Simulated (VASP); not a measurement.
A convergence study with VASP on zinc-blende InN (space group no. 216 when undisturbed; the stable phase is wurtzite): a few settings are varied, all else stays as given below, so the limit is that of these other settings. One atom is moved off its site, so that forces are finite.

```
CELL_PARAMETERS angstrom
      0.00000     2.47755     2.47755
      2.47755     0.00000     2.47755
      2.47755     2.47755     0.00000
ATOMIC_POSITIONS crystal
  In 0.00583 0.00583 0.00583
  N  0.25000 0.25000 0.25000
```

Level of theory: LDA (Ceperley-Alder, Perdew-Zunger), VASP's LDA PAW potentials (set 64) (plane waves; VASP). The last row used: 400 eV cut-off, 9×9×9 Γ-centred mesh, Fermi-Dirac smearing of 0.020 eV, potentials In_d N.

```
setting      pressure (GPa)  irreducible k-points
-----------  --------------  --------------------
NBANDS = 9            -3.03                    85
NBANDS = 10           -3.06                    85
NBANDS = 11           -3.05                    85
NBANDS = 12           -3.06                    85
NBANDS = 13           -3.04                    85
NBANDS = 15           -3.06                    85
NBANDS = 19           -3.05                    85
NBANDS = 25           -3.03                    85
NBANDS = 41           -3.04                    85
```

VASP warned of too few bands at NBANDS = 9; NBANDS = 10.

Left out are rungs that failed or repeat a setting and relaxations that didn't move; long series are thinned to 24 rows.

With the In atom moved off its site, the space group is no. 160 (R3m); the lattice itself stays face-centred cubic. The cell was not relaxed at this level. The warning at NBANDS = 9 and 10 is that the highest band is occupied; it doesn't apply to the other rows. The pressure stays between -3.03 and -3.06 GPa with no trend, so the differences between rows are numerical scatter, not a convergence with the number of bands.
